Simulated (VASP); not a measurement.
A convergence study with VASP on TiSe$_{2}$ (space group no. 164 when undisturbed): one setting is varied, all else stays as given below, so the limit is that of these other settings. One atom is moved off its site, so that forces are finite.

```
CELL_PARAMETERS angstrom
      1.76469    -3.05653     0.00000
      1.76469     3.05653     0.00000
      0.00000     0.00000     5.99197
ATOMIC_POSITIONS crystal
  Ti 0.00000 0.00000 0.00834
  Se 0.33333 0.66667 0.25500
  Se 0.66667 0.33333 0.74500
```

Level of theory: PBE GGA, VASP's PBE PAW potentials (set 64) (plane waves; VASP). The tightest run used: 720 eV cut-off, 11×11×6 Γ-centred mesh, Fermi-Dirac smearing of 0.10 eV, potentials Ti_sv Se.

Task: The settings run are ENCUT = 105; ENCUT = 120; ENCUT = 135; ENCUT = 150; ENCUT = 165; ENCUT = 180; ENCUT = 210; ENCUT = 240; ENCUT = 270; ENCUT = 330; ENCUT = 360; ENCUT = 405; ENCUT = 450; ENCUT = 525; ENCUT = 600; ENCUT = 720. From which on does the energy per atom stay within 0.005 eV/atom of the tightest run?

Result: From ENCUT = 270 on: it is off by 0.0034 there and by no more than 0.005 in any finer run, while ENCUT = 240 is off by 0.0064.
```csv
setting,E (eV/atom),pressure (GPa),plane waves,difference judged (eV/atom)
ENCUT = 105,-2.2183,-305.92,168,3.8338
ENCUT = 120,-4.7892,-175.07,202,1.2629
ENCUT = 135,-5.7789,-101.38,245,0.2732
ENCUT = 150,-5.8828,-60.49,288,0.1693
ENCUT = 165,-5.9101,-37.35,325,0.1420
ENCUT = 180,-5.9500,-22.86,368,0.1021
ENCUT = 210,-6.0200,-6.38,458,0.0321
ENCUT = 240,-6.0457,0.19,568,0.0064
ENCUT = 270,-6.0487,1.93,667,0.0034
ENCUT = 330,-6.0491,2.14,900,0.0030
ENCUT = 360,-6.0495,2.07,1026,0.0026
ENCUT = 405,-6.0508,2.10,1208,0.0012
ENCUT = 450,-6.0516,2.18,1420,0.0005
ENCUT = 525,-6.0520,2.25,1804,0.0001
ENCUT = 600,-6.0519,2.25,2176,0.0001
ENCUT = 720,-6.0521,2.25,2882,0.0000
```

Left out are rungs that failed or repeat a setting and relaxations that didn't move; long series are thinned to 24 rows.

The structure is a typed TiSe2 crystal (space group no. 164). The cell was not relaxed at this level, it is distorted from the ideal structure.
